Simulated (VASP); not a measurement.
# CuRe: structure and properties in VASP, part 3 of 5

Wanted: the relaxed cell of CuRe and its properties. The cell is invented: it takes the structure of a Materials Project entry for PtAu (space group 166 there), with all of its atoms replaced by other elements, volume scaled by an estimate. It may not be a known or stable phase.

VASP 6.6.1, plane waves and PAW; the level of theory is named at each step.

So far. Step 3 (Second relaxation): It ends with forces that vanish by symmetry and a pressure of 0.05 GPa. The volume moved by only 0.04 %, so the volume is settled. Step 4 (Density, ELF and potential (AM05)): In this run the pressure is -0.01 GPa, small enough to go on; single stress components reach 0.05 GPa. The relaxed cell has a = 2.631, c = 13.128 Å (conventional setting).

### 5. Band structure (AM05)

Level of this step: AM05; plane waves and PAW (Re, Cu); invented cell (VASP).

The mesh alone shows little of the dispersion and can miss band extrema, so KPOINTS_OPT adds a path through the symmetry points after the self-consistent cycle.

Input file INCAR:

```
SYSTEM = CuRe
PREC = Accurate
ENCUT = 400
EDIFF = 1E-06
NELM = 100
ISMEAR = 1
SIGMA = 0.2
LREAL = .FALSE.
ALGO = Normal
GGA = AM
LORBIT = 11
LWAVE = .FALSE.
LCHARG = .FALSE.
```

Input file POSCAR:

```
CuRe
1.0
    1.3152752862      0.7593748429      4.3761632173
   -1.3152752862      0.7593748429      4.3761632173
    0.0000000000     -1.5187496857      4.3761632173
Re Cu
1 1
Direct
    0.5000000000      0.5000000000      0.5000000000
    0.0000000000      0.0000000000      0.0000000000
```

Input file KPOINTS:

```
Automatic mesh
0
Gamma
8 8 8
0 0 0
```

Input file KPOINTS_OPT:

```
Line mode
16
Line-mode
Reciprocal
  0.00000000   0.00000000   0.00000000 GAMMA
  0.50000000   0.00000000   0.00000000 L

  0.50000000   0.00000000   0.00000000 L
  0.50000000   0.18674067  -0.18674067 B1

  0.81325933   0.50000000   0.18674067 B
  0.50000000   0.50000000   0.50000000 Z

  0.50000000   0.50000000   0.50000000 Z
  0.00000000   0.00000000   0.00000000 GAMMA

  0.00000000   0.00000000   0.00000000 GAMMA
  0.34337034   0.00000000  -0.34337034 X

  0.65662966   0.34337034   0.00000000 Q
  0.50000000   0.50000000   0.00000000 F

  0.50000000   0.50000000   0.00000000 F
  0.65662966   0.65662966   0.18674067 P1

  0.65662966   0.65662966   0.18674067 P1
  0.50000000   0.50000000   0.50000000 Z

  0.50000000   0.00000000   0.00000000 L
  0.81325933   0.34337034   0.34337034 P
```

PAW data sets: Re and Cu (PBE family, release 64).

Launch:

```console
> mpirun -np 1 vasp_std
```

What it wrote:

```text
[... set-up lines as in an earlier step ...]
 entering main loop
       N       E                     dE             d eps       ncg     rms          rms(c)
[... 15 cycles as in an earlier step ...]
   1 F= -.16578616E+02 E0= -.16577527E+02  d E =-.326796E-02
 Start KPOINTS_OPT (optional k-point list driver)
k-point batch [1-65\144]
       N       E                     dE             ncg
DAV:   1     0.999375985667E+04   -0.18204E+05     2585
DAV:   2     0.524677608077E+04   -0.47470E+04     2615
DAV:   3     0.510898343266E+04   -0.13779E+03     2285
DAV:   4     0.510281995187E+04   -0.61635E+01     2667
DAV:   5     0.510271527825E+04   -0.10467E+00     2145
DAV:   6     0.510271038795E+04   -0.48903E-02     2799
DAV:   7     0.510271032242E+04   -0.65535E-04     1567
DAV:   8     0.510271031787E+04   -0.45506E-05     1545
DAV:   9     0.510271031752E+04   -0.34305E-06     1225
[...]
k-point batch [131-144\144]
       N       E                     dE             ncg
DAV:   1     0.362921156260E+05   -0.82244E+04      556
DAV:   2     0.352964977075E+05   -0.99562E+03      571
DAV:   3     0.352671231221E+05   -0.29375E+02      526
DAV:   4     0.352651082389E+05   -0.20149E+01      541
DAV:   5     0.352650459931E+05   -0.62246E-01      549
DAV:   6     0.352650425478E+05   -0.34453E-02      529
DAV:   7     0.352650423911E+05   -0.15671E-03      386
DAV:   8     0.352650423822E+05   -0.88871E-05      342
DAV:   9     0.352650423817E+05   -0.47102E-06      282
```

Run time: 58 s. Hardware: 1 MPI rank of AMD EPYC 9R14 (Zen 4), shared host; peak memory 0.15 GiB.

OUTCAR, selected parts (step 5):

```text
   NELECT =      18.0000    total number of electrons

 E-fermi :   8.0674

[... 20 parts as in an earlier step ...]

[... 2 further parts left out ...]
```

Spin-orbit coupling is off here; it can split and shift levels that hold much weight on Re by tenths of an eV or more.

Electronic bands along the path, in eV, zero at the Fermi level; # counts the bands kept in this run:

| point | #6 | #7 | #8 | #9 | #10 | #11 |
| --- | --- | --- | --- | --- | --- | --- |
| Γ | -3.14 | -3.14 | -1.25 | -1.25 | -0.91 | 2.31 |
| 0.47 of the way | -3.07 | -2.86 | -2.61 | -1.70 | 0.82 | 1.48 |
| L | -3.04 | -2.53 | -2.17 | 0.47 | 1.14 | 4.96 |
| 0.47 of the way | -3.78 | -2.50 | -1.02 | -0.64 | 0.11 | 4.20 |
| B1 | -2.54 | -1.98 | -1.48 | -1.45 | 0.65 | 3.93 |
| jump to B | -2.54 | -1.98 | -1.48 | -1.45 | 0.65 | 3.93 |
| 0.53 of the way | -3.23 | -2.68 | -2.62 | -1.08 | 1.13 | 1.23 |
| Z | -3.30 | -2.81 | -2.81 | -1.61 | -1.61 | 2.02 |
| 0.47 of the way | -2.98 | -2.98 | -2.45 | -1.43 | -1.43 | 2.15 |
| Γ | -3.14 | -3.14 | -1.25 | -1.25 | -0.91 | 2.31 |
| 0.47 of the way | -3.22 | -2.66 | -2.54 | -2.21 | 0.92 | 2.12 |
| X | -2.60 | -1.88 | -1.56 | -1.43 | 0.49 | 4.14 |
| jump to Q | -2.60 | -1.88 | -1.56 | -1.43 | 0.49 | 4.14 |
| 0.53 of the way | -2.84 | -1.54 | -0.59 | -0.30 | 0.96 | 2.36 |
| F | -2.18 | -1.53 | -0.77 | 1.02 | 1.32 | 2.18 |
| 0.53 of the way | -2.18 | -1.83 | -0.70 | 1.17 | 1.25 | 2.05 |
| P1 | -2.27 | -2.19 | -0.83 | 1.10 | 1.30 | 2.13 |
| 0.53 of the way | -3.01 | -2.87 | -2.49 | -1.24 | 0.41 | 1.11 |
| Z | -3.30 | -2.81 | -2.81 | -1.61 | -1.61 | 2.02 |
| jump to L | -3.04 | -2.53 | -2.17 | 0.47 | 1.14 | 4.96 |
| 0.47 of the way | -3.12 | -2.18 | -2.01 | 0.66 | 1.20 | 4.26 |
| P | -2.27 | -2.19 | -0.83 | 1.10 | 1.30 | 2.13 |

Of the projections kept (Re, Cu), the largest for each band there, as a share of the weight inside these atoms' spheres; weight between the spheres isn't counted:

| point | #6 | #7 | #8 | #9 | #10 | #11 |
| --- | --- | --- | --- | --- | --- | --- |
| Γ | Cu 0.82 | Cu 0.82 | Re 0.83 | Re 0.83 | Re 0.57 | Re 0.95 |
| L | Cu 1.00 | Re 0.79 | Cu 1.00 | Re 0.97 | Cu 0.65 | Re 1.00 |
| B1 | Re 0.88 | Re 0.53 | Re 0.64 | Cu 0.70 | Re 0.65 | Cu 0.72 |
| B | Re 0.88 | Re 0.53 | Re 0.64 | Cu 0.70 | Re 0.65 | Cu 0.72 |
| Z | Cu 1.00 | Cu 1.00 | Cu 1.00 | Re 1.00 | Re 1.00 | Re 1.00 |
| Γ | Cu 0.82 | Cu 0.82 | Re 0.83 | Re 0.83 | Re 0.57 | Re 0.95 |

There is no gap at this level.

### 6. Total and projected DOS (AM05)

Here the states are counted by energy and projected on the atoms. The mesh is finer than in the run before.

Edit INCAR of step 5 so:

```diff
@@ -5,3 +5,3 @@
 NELM = 100
-ISMEAR = 1
+ISMEAR = -5
 SIGMA = 0.2
@@ -13 +13,2 @@
 LCHARG = .FALSE.
+NEDOS = 2001
```

POSCAR is that of step 5.

Input file KPOINTS:

```
Automatic mesh
0
Gamma
12 12 12
0 0 0
```

Launch:

```console
> mpirun -np 1 vasp_std
```

What it wrote:

```text
[... set-up lines as in an earlier step ...]
 entering main loop
       N       E                     dE             d eps       ncg     rms          rms(c)
DAV:   1     0.569317763252E+02    0.56932E+02   -0.78438E+03  7537   0.179E+03
DAV:   2    -0.168880919238E+02   -0.73820E+02   -0.67644E+02  7525   0.319E+02
DAV:   3    -0.190783193060E+02   -0.21902E+01   -0.21222E+01  7255   0.576E+01
DAV:   4    -0.191401310702E+02   -0.61812E-01   -0.61719E-01  7429   0.862E+00
DAV:   5    -0.191409465002E+02   -0.81543E-03   -0.81904E-03  6754   0.896E-01    0.320E+01
DAV:   6    -0.220347182576E+02   -0.28938E+01   -0.43970E+01  7320   0.306E+02    0.210E+01
DAV:   7    -0.166493451418E+02    0.53854E+01   -0.14875E+01  7231   0.133E+02    0.714E+00
DAV:   8    -0.167244216994E+02   -0.75077E-01   -0.17703E+00  9108   0.537E+01    0.329E+00
DAV:   9    -0.166005171876E+02    0.12390E+00   -0.10610E+00  8320   0.535E+01    0.163E+00
DAV:  10    -0.165581704809E+02    0.42347E-01   -0.15782E-01  8213   0.202E+01    0.162E-01
DAV:  11    -0.165593853155E+02   -0.12148E-02   -0.12702E-02  9111   0.360E+00    0.239E-01
DAV:  12    -0.165585885521E+02    0.79676E-03   -0.22979E-03  8391   0.243E+00    0.400E-02
DAV:  13    -0.165585983980E+02   -0.98458E-05   -0.15895E-04  8009   0.157E-01    0.188E-02
DAV:  14    -0.165585960060E+02    0.23920E-05   -0.82497E-06  6082   0.108E-01    0.891E-03
DAV:  15    -0.165585957948E+02    0.21119E-06   -0.27825E-06  3748   0.724E-02
   1 F= -.16558596E+02 E0= -.16558596E+02  d E =0.000000E+00
 -----------------------------------------------------------------------------
|                                                                             |
|           W    W    AA    RRRRR   N    N  II  N    N   GGGG   !!!           |
|           W    W   A  A   R    R  NN   N  II  NN   N  G    G  !!!           |
|           W    W  A    A  R    R  N N  N  II  N N  N  G       !!!           |
|           W WW W  AAAAAA  RRRRR   N  N N  II  N  N N  G  GGG   !            |
|           WW  WW  A    A  R   R   N   NN  II  N   NN  G    G                |
|           W    W  A    A  R    R  N    N  II  N    N   GGGG   !!!           |
|                                                                             |
|     Tetrahedron method does not include variations of the Fermi             |
|     occupations, so forces and stress will be inaccurate. We suggest        |
|     using a different smearing scheme ISMEAR = 1 or 2 for metals in         |
|     relaxations.                                                            |
|                                                                             |
 -----------------------------------------------------------------------------
```

The job ended after 80 s (1 MPI rank; peak memory 0.18 GiB).

From OUTCAR (step 6):

```text
   k-points           NKPTS =    189   k-points in BZ     NKDIM =    189   number of bands    NBANDS=     13

   NELECT =      18.0000    total number of electrons

 E-fermi :   8.0269

 k-point     1 :       0.0000    0.0000    0.0000
  band No.  band energies     occupation
    ...
      6       4.9287      2.00000
      7       4.9287      2.00000
      8       6.8622      2.00000
      9       6.8622      2.00000
     10       7.1486      2.00000
     11      10.3712      0.00000
     12      10.3712      0.00000
     13      14.8039      0.00000

  Total        0.1840536      0.1840538      0.0260196     -0.0000000      0.0000000      0.0000000
  in kB       11.2444262     11.2444352      1.5896232     -0.0000000      0.0000000      0.0000000
  external PRESSURE =       8.0261615 kB  Pullay stress =       0.0000000 kB

 POSITION                                       TOTAL-FORCE (eV/Angst)
 -----------------------------------------------------------------------------------
      0.00000      0.00000      6.56424         0.000000     -0.000000      0.000000
      0.00000      0.00000      0.00000         0.000000      0.000000     -0.000000
 -----------------------------------------------------------------------------------
    total drift:                                0.000000      0.000000      0.000000

  FREE ENERGIE OF THE ION-ELECTRON SYSTEM (eV)
  ---------------------------------------------------
  free  energy   TOTEN  =       -16.5585957948 eV

  energy  without entropy=      -16.5585957948  energy(sigma->0) =      -16.55859579

[... 6 parts as in an earlier step ...]

[... 10 further parts left out ...]
```

With tetrahedra the forces and stress of a metal are not exact derivatives of the energy.

This step gave:

| Property | Result |
| --- | --- |
| irreducible k-points | 189 |
| free energy (TOTEN) | -16.56 eV |
| Fermi energy | 8.027 eV |
| pressure | 0.8026 GPa |
| DOS at the Fermi level, one point of the energy grid | 1.233 states/eV/cell |

The density of states has structure finer than the step of the table below, so its rows give means over 0.5 eV, whole bins alone (the curve runs from -12.0 to 6.58 eV). Peaks (eV: height): total -4.39: 3.16, -3.19: 7.45, -2.87: 3.79, -2.26: 4.47, 0.86: 2.74; Cu d -4.39: 1.73, -3.19: 5.88, -2.87: 3.03, -2.54: 2.58; Re d -4.99: 1.04, -3.19: 0.887, -2.26: 1.38, -1.43: 0.952, 0.86: 1.91, 2.02: 1.10.

States under -12.0 eV and over 6.6 eV are left out. Density of states against energy, zero at the Fermi level; means over each step; values in states/eV/cell:

| energy (eV) | total | Cu d | Re d |
| --- | --- | --- | --- |
| -10.5 | 0 | 0 | 0 |
| -10.0 | 0.0213 | 2.9e-5 | 6.7e-5 |
| -9.5 | 0.0873 | 1.0e-4 | 4.6e-4 |
| -9.0 | 0.136 | 5.4e-4 | 0.00182 |
| -8.5 | 0.191 | 0.00135 | 0.00554 |
| -8.0 | 0.229 | 0.00329 | 0.0101 |
| -7.5 | 0.273 | 0.00719 | 0.0192 |
| -7.0 | 0.417 | 0.0205 | 0.0540 |
| -6.5 | 1.10 | 0.0995 | 0.377 |
| -6.0 | 1.73 | 0.269 | 0.693 |
| -5.5 | 1.67 | 0.379 | 0.671 |
| -5.0 | 2.47 | 0.946 | 0.876 |
| -4.5 | 2.66 | 1.43 | 0.709 |
| -4.0 | 3.28 | 2.26 | 0.519 |
| -3.5 | 5.42 | 4.01 | 0.742 |
| -3.0 | 4.77 | 3.73 | 0.607 |
| -2.5 | 3.74 | 2.23 | 1.02 |
| -2.0 | 2.34 | 1.25 | 0.691 |
| -1.5 | 2.04 | 0.787 | 0.860 |
| -1.0 | 1.59 | 0.439 | 0.789 |
| -0.5 | 1.28 | 0.265 | 0.730 |
| 0.0 | 1.23 | 0.218 | 0.757 |
| 0.5 | 1.49 | 0.222 | 0.979 |
| 1.0 | 1.81 | 0.241 | 1.22 |
| 1.5 | 0.978 | 0.0884 | 0.726 |
| 2.0 | 1.26 | 0.0906 | 0.953 |
| 2.5 | 0.793 | 0.0711 | 0.482 |
| 3.0 | 0.676 | 0.0619 | 0.369 |
| 3.5 | 0.666 | 0.0590 | 0.345 |
| 4.0 | 0.762 | 0.0622 | 0.390 |
| 4.5 | 0.801 | 0.0550 | 0.430 |
| 5.0 | 0.595 | 0.0327 | 0.336 |
| 5.5 | 0.591 | 0.0432 | 0.234 |
| 6.0 | 0.576 | 0.0424 | 0.203 |

The finer mesh and the other smearing move the Fermi level by -0.04 eV from the 8×8×8 run, a small shift, which tests the Fermi level alone. Of the states within 0.3 eV of the Fermi level, the largest shares in the PAW spheres are Re d 62 % and Cu d 18 %. The rest lies in smaller channels or between the spheres.

### 7. Core-level energies (AM05)

ICORELEVEL = 1 prints the core eigenvalues in the potential of the ground state.

Edit INCAR of step 6 so:

```diff
@@ -5,3 +5,3 @@
 NELM = 100
-ISMEAR = -5
+ISMEAR = 1
 SIGMA = 0.2
@@ -13,2 +13,2 @@
 LCHARG = .FALSE.
-NEDOS = 2001
+ICORELEVEL = 1
```

POSCAR is that of step 6.

Input file KPOINTS:

```
Automatic mesh
0
Gamma
8 8 8
0 0 0
```

Launch:

```console
> mpirun -np 1 vasp_std
```

What it wrote:

```text
[... set-up lines as in an earlier step ...]
 entering main loop
       N       E                     dE             d eps       ncg     rms          rms(c)
[... 15 cycles as in an earlier step ...]
   1 F= -.16578616E+02 E0= -.16577527E+02  d E =-.326796E-02
```

Elapsed: 30 s, on 1 MPI rank; peak memory 0.15 GiB.

Parts of OUTCAR (step 7):

```text
   NELECT =      18.0000    total number of electrons

 the core state eigenenergies are
   1-  1s -71622.1374  2s -12405.4011  2p -10821.6933  3s  -2862.1439  3p  -2395.3851
       3d  -1867.1290  4s   -586.9721  4p   -433.9233  4d   -242.1217  4f    -29.2388
       5s    -72.0520  5p    -33.9029
   2-  1s  -8841.4452  2s  -1053.7882  2p   -908.2501  3s   -105.1320  3p    -62.4780

 E-fermi :   8.0674

[... 19 parts as in an earlier step ...]

[... 2 further parts left out ...]
```

These are scalar-relativistic Kohn-Sham levels of the ground state, with no core hole, so they are not binding energies.

Numbers from this step:

| Quantity | Value |
| --- | --- |
| irreducible k-points | 65 |
| free energy (TOTEN) | -16.58 eV |
| Fermi energy | 8.067 eV |
| pressure | -0.006446 GPa |

Kohn-Sham core levels, initial state. Core levels, by row:

| atom | shell | level below the Fermi level (eV) |
| --- | --- | --- |
| Re1 | 1s | 71630 |
| Re1 | 2s | 12414 |
| Re1 | 2p | 10830 |
| Re1 | 3s | 2870 |
| Re1 | 3p | 2403 |
| Re1 | 3d | 1875 |
| Re1 | 4s | 595 |
| Re1 | 4p | 442 |
| Re1 | 4d | 250.2 |
| Re1 | 4f | 37.31 |
| Re1 | 5s | 80.12 |
| Re1 | 5p | 41.97 |
| Cu2 | 1s | 8850 |
| Cu2 | 2s | 1062 |
| Cu2 | 2p | 916.3 |
| Cu2 | 3s | 113.2 |
| Cu2 | 3p | 70.55 |

[end of part 3 of 5]

[Lines on the potential files, build, host, timing and source positions are cut from VASP's logs without a mark.]

[Logs are printed without paths, hosts, clocks, repeated set-up lines and the standing remarks that a program may print on its own settings, such as how far it seeks lower states.]

[Hosts, paths, dates, database ids (printed as entryN), source tags and the programs' standing remarks are cut or masked in the printed files.]

[A measured line is paired with the nearest computed mode of its activity, which favours agreement.]

[In band tables of VASP the shares of atoms and orbitals are scaled to a sum of 1 inside the atoms' spheres.]
